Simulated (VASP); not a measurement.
From VASP inputs to the unnamed code: YSb (zincblende)

INCAR

```
EDIFF = 1E-7
IBRION = -1
GGA = PS
NELM = 120
SIGMA = 0.01
NBANDS = 15
PREC = Accurate
ENCUT = 520
ISMEAR = 0
NSW = 0
LCHARG = .FALSE.
LASPH = .TRUE.
ISIF = 2
LREAL = .FALSE.
LWAVE = .FALSE.
```

KPOINTS

```
KPOINTS created by Atomic Simulation Environment
0
Gamma
6 6 6
0 0 0
```

KPOINTS_OPT

```
special points
6
Reciprocal
0.0000000000 0.0000000000 0.0000000000 1
0.5000000000 0.0000000000 0.5000000000 1
0.5000000000 0.2500000000 0.7500000000 1
0.3750000000 0.3750000000 0.7500000000 1
0.5000000000 0.5000000000 0.5000000000 1
0.6250000000 0.2500000000 0.6250000000 1
```

POSCAR

```
Y  Sb
 1.0000000000000000
     0.0000000000000000    3.4682596681847486    3.4682596681847486
     3.4682596681847486    0.0000000000000000    3.4682596681847486
     3.4682596681847486    3.4682596681847486    0.0000000000000000
 Y   Sb
   1   1
Cartesian
  0.0000000000000000  0.0000000000000000  0.0000000000000000
  1.7341298340923743  1.7341298340923743  1.7341298340923743
```

VASP ran with the recommended PBE PAW datasets (16 valence electrons in the cell).

Q: Write an unnamed-code input for this cell and level of theory.

A: 

```yaml
crystal:
  lattice:
    - [0.0, 3.4682596682, 3.4682596682]
    - [3.4682596682, 0.0, 3.4682596682]
    - [3.4682596682, 3.4682596682, 0.0]
  atoms:
    - { symbol: "Y", position: [0.0, 0.0, 0.0] }
    - { symbol: Sb, position: [0.25, 0.25, 0.25] }
kpoints:
  mp_grid: { grid: [6, 6, 6] }
  band_path:
    path:
      - [0.0, 0.0, 0.0]
      - [0.5, 0.0, 0.5]
      - [0.5, 0.25, 0.75]
      - [0.375, 0.375, 0.75]
      - [0.5, 0.5, 0.5]
      - [0.625, 0.25, 0.625]
    npoints: 1
hamiltonian:
  xc: pbesol
scf:
  occupations: { method: fixed }
  n_extra_bands: 4
output:
  forces: true
  stress: true
  eigenvalues: true
```

Other inputs would serve too.

|  | VASP | unnamed code |
| --- | --- | --- |
| gap between bands v and c | 1.38 eV | 1.40 eV |
| least direct gap | 1.38 eV | 1.40 eV |
| pressure | -1.2 GPa | -1.3 GPa |

Each program uses its own PAW datasets. VASP's cell holds 16 valence electrons and the unnamed code's 26. The unnamed code's stress includes a Pulay correction; VASP's doesn't.

Timing: the PBEsol single point behind this (2 atoms in its input) took 25 s of wall time on one MPI rank of Intel Xeon Platinum 8488C. Launch command: `mpirun -np 1 vasp_std`. The host was shared with other jobs.
